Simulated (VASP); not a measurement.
These are r2SCAN meta-GGA, VASP's PBE PAW potentials (set 64) (plane waves; VASP) values and carry that method's errors.

A VASP calculation is set up with these files.

**KPOINTS**
```
Automatic mesh
0
Gamma
14 14 14
0 0 0
```

### INCAR
```
LMIXTAU=.True.
LREAL=.False.
LWAVE=.False.
ISIF=2
LCHARG=.False.
NELM=100   ! most electronic steps
METAGGA=R2SCAN
LORBIT=11
LASPH=.True.   ! aspherical one-centre terms
SYSTEM=Dy
ALGO=Normal
ISMEAR=-5   ! tetrahedra, Bloechl
EDIFF=1E-7
PREC=Accurate
ENCUT=400
NEDOS=601   ! DOS grid
LMAXMIX=6
```

**POSCAR**
```
Dy
3.5454870
  0.0000000000   0.7071068093   0.7071068093
  0.7071068093   0.0000000000   0.7071068093
  0.7071068093   0.7071068093   0.0000000000
Dy
1
Direct
  0.0000000000   0.0000000000   0.0000000000
```

File KPOINTS_OPT:
```
k-points along high-symmetry lines
10
Line-mode
Reciprocal
  0.000000   0.000000   0.000000 ! GAMMA
  0.500000   0.000000   0.500000 ! X

  0.500000   0.000000   0.500000 ! X
  0.625000   0.250000   0.625000 ! U

  0.375000   0.375000   0.750000 ! K
  0.000000   0.000000   0.000000 ! GAMMA

  0.000000   0.000000   0.000000 ! GAMMA
  0.500000   0.500000   0.500000 ! L

  0.500000   0.500000   0.500000 ! L
  0.500000   0.250000   0.750000 ! W

  0.500000   0.250000   0.750000 ! W
  0.500000   0.000000   0.500000 ! X
```

POTCAR, in this order: Dy_3 (PBE.64 set). Program: vasp_std.

The 4f electrons are frozen in the core of the lanthanide potential, so 4f levels and their magnetism are missing.

**Question.** Predict the energy per atom (σ→0), band gap (over mesh and band path).

**Answer.** 
```json
{
 "energy per atom (σ→0)": "-31.939 eV/atom",
 "band gap (over mesh and band path)": "none (metal, semimetal or under 0.01 eV)"
}
```

OSZICAR:
```
...
DAV:  16    -0.319394217686E+02    0.49583E-05   -0.12003E-06  2808   0.109E-02    0.845E-03
DAV:  17    -0.319394174333E+02    0.43353E-05   -0.10533E-06  1720   0.132E-02    0.908E-03
DAV:  18    -0.319394159844E+02    0.14489E-05   -0.23776E-07  1992   0.647E-03    0.355E-03
DAV:  19    -0.319394123499E+02    0.36345E-05   -0.27506E-07  1744   0.429E-03    0.122E-03
DAV:  20    -0.319394118565E+02    0.49335E-06   -0.17592E-08   928   0.126E-03    0.571E-04
DAV:  21    -0.319394118162E+02    0.40309E-07   -0.16095E-09   944   0.488E-04
   1 F= -.31939412E+02 E0= -.31939412E+02  d E =0.000000E+00
       N       E                     dE             ncg
```

The structure was generated: Dy was put into the fcc type (Fm-3m), which need not be its known phase. The cell was held fixed in this run, where its pressure is only 0.02 GPa, so it lies close to equilibrium at this level.
